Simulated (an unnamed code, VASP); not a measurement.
# TiW (W-Ti-Ti-W stack, (111) layers) in two plane-wave programs, part 2 of 2

Aim: how closely do two programs agree when they are given the same cell, functional and k mesh? Of the first pair: The structure shown is the start of the unnamed-code relaxation below; VASP solves that cell, so the two are compared at the walk's first step.

VASP 6.6.1 and the unnamed code.

So far. Step 4 (Side by side): The forces differ by 32 meV/Å r.m.s., which is 10.3 % of the r.m.s. force of 0.311 eV/Å (both taken over all components). Where the cell holds vacuum, a pressure given here is an average over it and none of the material. Step 6 (unnamed code: relaxation, PBEsol): This is the run of step 2 again, met here at its other cell.

## 7. VASP: single point, PBEsol, relaxed cell, pair 2

Level of this step: PBEsol; plane waves and PAW (W, Ti_sv) (VASP).

The same cell, functional, mesh and smearing now go to VASP, with its own data sets.

The input, INCAR:

```
SYSTEM = TiW
PREC = Accurate
ENCUT = 520
EDIFF = 1E-06
NELM = 120
ISMEAR = 0
SIGMA = 0.1
LREAL = .FALSE.
ALGO = Normal
GGA = PS
NBANDS = 24
LASPH = .TRUE.
LORBIT = 11
LWAVE = .FALSE.
LCHARG = .FALSE.
ISIF = 2
LDIPOL = .TRUE.
IDIPOL = 3
DIPOL = 0.5 0.5 0.238
LVHAR = .TRUE.
GGA_COMPAT = .FALSE.
NELMDL = -8
KPAR = 2
```

The input, POSCAR:

```
TiW
1.0
    2.7227673356      0.0000026893      0.0000000000
   -1.3613859968      2.3579843365      0.0000000000
    0.0000000000      0.0000000000     38.1180212893
W Ti
2 2
Direct
    0.0000000000      0.0000000000      0.1438159308
    0.0000000000      0.0000000000      0.3325731730
    0.3333333333      0.6666666667      0.2071622178
    0.6666666667      0.3333333333      0.2692268860
```

The input, KPOINTS:

```
Automatic mesh
0
Gamma
9 9 1
0 0 0
```

Potentials, in the order of the species: W and Ti_sv (PBE family, release 64).

On the command line:

```sh
$ mpirun -np 2 vasp_std
```

Numbers of over 12 decimals in the logs are rounded to 6 here.

The program printed:

```text
[banner, memory and clock lines left out]
running    2 mpi-ranks, on    1 nodes
[...]
[... a notice as in an earlier step ...]

 LDA part: xc-table for (Slater+PW92), standard interpolation
 POSCAR, INCAR and KPOINTS ok, starting setup
[...]
entering main loop
       N       E                     dE             d eps       ncg     rms          rms(c)
DAV:   1     0.301565038725E+03    0.30157E+03   -0.18275E+04   736   0.129E+03
DAV:   2    -0.320408450254E+01   -0.30477E+03   -0.29572E+03   704   0.363E+02
DAV:   3    -0.409402624088E+02   -0.37736E+02   -0.36951E+02  1096   0.110E+02
DAV:   4    -0.448878663464E+02   -0.39476E+01   -0.39248E+01   824   0.328E+01
[...]
DAV:  27    -0.410656377798E+02   -0.49647E-05   -0.25571E-07   448   0.401E-03    0.136E-03
DAV:  28    -0.410656389667E+02   -0.11870E-05   -0.80785E-08   432   0.161E-03    0.100E-03
DAV:  29    -0.410656392215E+02   -0.25479E-06   -0.19260E-08   416   0.105E-03
   1 F= -.41065639E+02 E0= -.41049948E+02  d E =-.313829E-01
```

OUTCAR, selected parts (step 7):

```text
  Total       -0.6214291     -0.6214291     -0.2795799     -0.0000000     -0.0000000     -0.0000000
  in kB       -4.0683669     -4.0683669     -1.8303515     -0.0000000     -0.0000000     -0.0000000
  external PRESSURE =      -3.3223618 kB  Pullay stress =       0.0000000 kB

 POSITION                                       TOTAL-FORCE (eV/Angst)
 -----------------------------------------------------------------------------------
      0.00000      0.00000      5.48198         0.000000      0.000000      0.047352
      0.00000      0.00000     12.67703         0.000000     -0.000000     -0.047352
     -0.00000      1.57199      7.89661        -0.000000      0.000000     -0.035739
      1.36138      0.78600     10.26240         0.000000     -0.000000      0.035739
 -----------------------------------------------------------------------------------
    total drift:                               -0.000000     -0.000000     -0.000050

  FREE ENERGIE OF THE ION-ELECTRON SYSTEM (eV)
  ---------------------------------------------------
  free  energy   TOTEN  =       -41.0656392215 eV

  energy  without entropy=      -41.0342563584  energy(sigma->0) =      -41.04994779

[... 1 part as in an earlier step ...]

[... 2 further parts left out ...]
[key lines of the parts left out:]
E-fermi :  -1.9115
```

The run ends at a pressure of -0.33 GPa, with forces up to 0.047 eV/Å.

## 8. Differences

What differs besides the data sets and the points named for the pairs above, as far as they apply: the data sets hold 52 valence electrons in the unnamed code (on its PAW soft_1 files) and 36 in VASP. Total energies have different zeros and are not compared.

Forces (eV/Å; atoms numbered as in POSCAR):

```csv
atom,"unnamed code x, y, z","VASP x, y, z"
W1,"0.000, 0.000, -0.002","0.000, 0.000, 0.047"
W2,"0.000, 0.000, 0.002","0.000, 0.000, -0.047"
Ti3,"0.000, 0.000, -0.001","0.000, 0.000, -0.036"
Ti4,"0.000, 0.000, 0.001","0.000, 0.000, 0.036"
```

The forces differ by 25 meV/Å r.m.s., where the r.m.s. force is 0.001 eV/Å in the unnamed code and 0.024 eV/Å in VASP: the atoms lie near their places of rest in the unnamed code, so a percentage would say little (all taken over all components). Where the cell holds vacuum, a pressure given here is an average over it and none of the material.

## 9. The unnamed code: relaxation, PBEsol

The two programs are compared at the cell with which this relaxation starts, whose forces are those of its first step.

The structure compared here is the start of the unnamed-code relaxation; VASP solves that cell, so the two are compared at the walk's first step.

The input, input.yaml:

```yaml
crystal:
  lattice:
    - [2.7227673356, 2.6893e-06, 0.0]
    - [-1.3613859968, 2.3579843365, 0.0]
    - [0.0, 0.0, 38.1180212893]
  atoms:
    - { symbol: W, position: [0.0, 0.0, 0.1438159308] }
    - { symbol: Ti, position: [0.3333333333, 0.6666666667, 0.2071622178] }
    - { symbol: Ti, position: [0.6666666667, 0.3333333333, 0.269226886] }
    - { symbol: W, position: [0.0, 0.0, 0.332573173] }
  periodic: [true, true, false]
kpoints:
  mp_grid: { grid: [12, 12, 1] }
hamiltonian:
  xc: pbesol
  pseudopotentials: { kind: paw, paw: { folder: soft_1 }, xc_functional: pbe }
scf:
  occupations: { method: gaussian, width: 0.1 }
output:
  forces: true
  stress: true
  eigenvalues: true
relax:
  adjacent_minimum: "off"
  f_tol: 0.005
  max_steps: 80
  cell: { stress_2d_tol: 0.02 }
```

On the command line:

```sh
$ dft run input.yaml --threads 4 --pin off --max-ram 12288MiB --backend cpu --events-out ev --progress --plain --runs-dir out
```

The program printed:

```text
[...]
Crystal: 4 atoms, lattice volume = 244.727 Å³
Basis set: ecut = 420 eV, 4825 PW (Γ), exchange–correlation on 40×40×512 points (8 copies of the dense FFT grid, shifted against one another)
Bands: 32, of which v1, the nominal top of the filled ones, is band 26 counted from 1 (25 counted from 0)
Symmetry: 12 space group operations
[...]
k-points: 19 of 144
[...]
--- Relaxed structure (5 steps of the walk, 5 accepted, 1 SCFs on fresh bases) ---
[...]
cell:  # Å, volume = 245.2102 Å³
    - [2.725454, 2.6919519506321583e-6, 0]
    - [-1.362729, 2.360311, 0]
    - [0, 0, 38.1180212893]
  atoms:
    - { symbol: W, position: [0, 0, 0.143900] }
    - { symbol: Ti, position: [0.333333, 0.666667, 0.207101] }
    - { symbol: Ti, position: [0.666667, 0.333333, 0.269288] }
    - { symbol: W, position: [0, 0, 0.332489] }
[key lines of the parts left out:]
SCF converged after 7 iterations
Free energy (F): -25459.635336 eV
Fermi energy:    -5.420753 eV
P = ½ c Tr σ = 0.0020 N/m
```

The job ended after 26 s (4 threads of Arm Neoverse V1, shared host; peak memory 0.67 GiB).

## 10. VASP: single point, PBEsol, start cell, pair 3

The same cell, functional, mesh and smearing now go to VASP, with its own data sets.

INCAR is that of step 7.

The input, POSCAR:

```
TiW
1.0
    2.7227670000      0.0000030000      0.0000000000
   -1.3613860000      2.3579840000      0.0000000000
    0.0000000000      0.0000000000     38.1180210000
W Ti
2 2
Direct
    0.0000000000      0.0000000000      0.1438159394
    0.0000000000      0.0000000000      0.3325731680
    0.3333333333      0.6666666667      0.2071622239
    0.6666666667      0.3333333333      0.2692268835
```

The input, KPOINTS:

```
Automatic mesh
0
Gamma
12 12 1
0 0 0
```

On the command line:

```sh
$ mpirun -np 2 vasp_std
```

The program printed:

```text
[... set-up lines as in an earlier step ...]
 entering main loop
       N       E                     dE             d eps       ncg     rms          rms(c)
DAV:   1     0.305861335791E+03    0.30586E+03   -0.18030E+04  1152   0.129E+03
DAV:   2    -0.270688786300E+01   -0.30857E+03   -0.29901E+03  1080   0.365E+02
DAV:   3    -0.406121972370E+02   -0.37905E+02   -0.37021E+02  1728   0.112E+02
DAV:   4    -0.449006891803E+02   -0.42885E+01   -0.42650E+01  1376   0.335E+01
[...]
DAV:  26    -0.410731249757E+02   -0.14680E-04   -0.17399E-06   864   0.108E-02    0.397E-03
DAV:  27    -0.410731259985E+02   -0.10228E-05   -0.35420E-07   696   0.633E-03    0.167E-03
DAV:  28    -0.410731260932E+02   -0.94718E-07   -0.48042E-08   696   0.144E-03
   1 F= -.41073126E+02 E0= -.41054880E+02  d E =-.364914E-01
```

OUTCAR, selected parts (step 10):

```text
  Total       -0.4673089     -0.4673089     -0.3026146     -0.0000000      0.0000000     -0.0000000
  in kB       -3.0593748     -3.0593751     -1.9811552     -0.0000001      0.0000000     -0.0000000
  external PRESSURE =      -2.6999684 kB  Pullay stress =       0.0000000 kB

 POSITION                                       TOTAL-FORCE (eV/Angst)
 -----------------------------------------------------------------------------------
      0.00000      0.00000      5.48198        -0.000000     -0.000000      0.063226
      0.00000      0.00000     12.67703         0.000000      0.000000     -0.063226
     -0.00000      1.57199      7.89661        -0.000000      0.000000     -0.072119
      1.36138      0.78600     10.26240         0.000000      0.000000      0.072119
 -----------------------------------------------------------------------------------
    total drift:                               -0.000000     -0.000000     -0.000087

  FREE ENERGIE OF THE ION-ELECTRON SYSTEM (eV)
  ---------------------------------------------------
  free  energy   TOTEN  =       -41.0731260932 eV

  energy  without entropy=      -41.0366346589  energy(sigma->0) =      -41.05488038

[... 3 further parts left out ...]
[key lines of the parts left out:]
E-fermi :  -1.8991
```

The run ends at a pressure of -0.27 GPa, with forces up to 0.072 eV/Å.

## 11. Side by side

What differs besides the data sets and the points named for the pairs above, as far as they apply: the data sets hold 52 valence electrons in the unnamed code (on its PAW soft_1 files) and 36 in VASP. Total energies have different zeros and are not compared.

Forces (eV/Å; atoms numbered as in POSCAR):

```csv
atom,"unnamed code x, y, z","VASP x, y, z"
W1,"0.000, 0.000, 0.017","0.000, 0.000, 0.063"
W2,"0.000, 0.000, -0.017","0.000, 0.000, -0.063"
Ti3,"0.000, 0.000, -0.043","0.000, 0.000, -0.072"
Ti4,"0.000, 0.000, 0.043","0.000, 0.000, 0.072"
```

The forces differ by 22 meV/Å r.m.s., which is 57.0 % of the r.m.s. force of 0.039 eV/Å (both taken over all components). Where the cell holds vacuum, a pressure given here is an average over it and none of the material.

## 12. Outcome

| Property | Result |
| --- | --- |
| r.m.s. force difference (single point, PBEsol, start cell, pair 1) | 10 % of the r.m.s. force |
| r.m.s. force difference (single point, PBEsol, relaxed cell, pair 2) | 25 meV/Å |
| r.m.s. force difference (single point, PBEsol, start cell, pair 3) | 22 meV/Å |

What this shows: The r.m.s. force difference is 10 % of the r.m.s. force (single point, PBEsol, start cell, pair 1), beyond the 3 % picked in this series as the mark of a large difference. The data sets hold unlike numbers of valence electrons (52 in the unnamed code and 36 in VASP), so part of the differences may come from the potentials. Single point, PBEsol, start cell, pair 1, VASP with the data sets W_sv and Ti_sv and a cutoff of 400 eV: r.m.s. force difference goes from 32 to 1.7 meV/Å. What causes the difference of the single point, PBEsol, relaxed cell, pair 2 pair stays open here. What causes the difference of the single point, PBEsol, start cell, pair 3 pair stays open here. 2 further pairs of this series are not shown here. How closely two codes agree says nothing of how well the functional describes the real material.

[Lines on the potential files, build, host, timing and source positions are cut from VASP's logs without a mark.]

[Logs are printed without paths, hosts, clocks, repeated set-up lines and the standing remarks that a program may print on its own settings, such as how far it seeks lower states.]

[Hosts, paths, dates, database ids (printed as entryN), source tags and the programs' standing remarks are cut or masked in the printed files.]

[VASP runs that did not converge can be left out without a line of their own.]
